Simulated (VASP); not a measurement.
Write the native input for VASP 6.6.1 that does the following.

* Task: single point
* Functional: B3LYP
* Dispersion: TS
* Potentials or basis: VASP PAW PBE potentials, release 64 (Br, Zn)
* Cutoff: 520 eV
* k mesh: 1 × 1 × 1
* Occupations: gaussian, width 0.01 eV
* Spin: no spin polarisation
* Grid for exact exchange (PRECFOCK): Fast
* Exchange at q = 0: truncated
* Further INCAR settings: ALGO = Normal; EDIFF = 1e-06; NBANDS = 20

Molecule: Br2Zn, in a box.

```xyz
3
Lattice="11.0000 0.0000 0.0000 0.0000 13.0000 0.0000 0.0000 0.0000 11.0000" Properties=species:S:1:pos:R:3 pbc="T T T"
Br    6.4923    8.3800    6.2651
Br    4.5337    4.6620    4.8029
Zn    5.5110    6.5225    5.5331
```

One way to write it, as run:

POSCAR

```
ZnBr2
1.0
   11.0000000000      0.0000000000      0.0000000000
    0.0000000000     13.0000000000      0.0000000000
    0.0000000000      0.0000000000     11.0000000000
Br Zn
2 1
Direct
    0.5902090900      0.6446153800      0.5695590900
    0.4121545500      0.3586153800      0.4366227300
    0.5010000000      0.5017307700      0.5030045500
```

INCAR.step1

```
PREC = Accurate ; ENCUT = 520
EDIFF = 1E-5 ; ISMEAR = 0
SIGMA = 0.01 ; LREAL = F
LASPH = T ; NELM = 100
ALGO = Normal ; ISIF = 2
LWAVE = T ; LCHARG = F
NBANDS = 20 ; GGA = PE
```

INCAR.step2

```
PREC = Accurate ; ENCUT = 520
EDIFF = 1E-6 ; ISMEAR = 0
SIGMA = 0.01 ; LREAL = F
LASPH = T ; NELM = 100
ALGO = Normal ; ISIF = 2
LWAVE = F ; LCHARG = F
GGA = B3 ; LHFCALC = T
AEXX = 0.2 ; AGGAX = 0.72
AGGAC = 0.81 ; ALDAC = 0.19
PRECFOCK = Fast ; HFRCUT = -1
IVDW = 2 ; NBANDS = 20
ISTART = 1
```

KPOINTS

```
regular mesh
0
Gamma
  1 1 1
```

Potentials or basis: VASP PAW PBE potentials, release 64 (Br, Zn).

Run with:

```console
$ cat potpaw_PBE.64/Br/POTCAR potpaw_PBE.64/Zn/POTCAR > POTCAR
$ cp INCAR.step1 INCAR
$ mpirun -np 1 vasp_gam > vasp.out
$ cp INCAR.step2 INCAR
$ mpirun -np 1 vasp_gam > vasp.out
```

It gave:

* Largest force: 0.033 eV/Å
* Gap between the frontier levels: 6.01 eV
* Hirshfeld charges: Br -0.21; Zn +0.42 e
* Dispersion energy per atom: -0.005 eV

Caveat: the PAW data sets were made with another functional, which shifts forces and pressure a little.

Run time: 6.4 min on 1 thread of Intel(R) Xeon(R) Platinum 8559C (Emerald Rapids), on a shared host, peak memory 1.2 GiB.
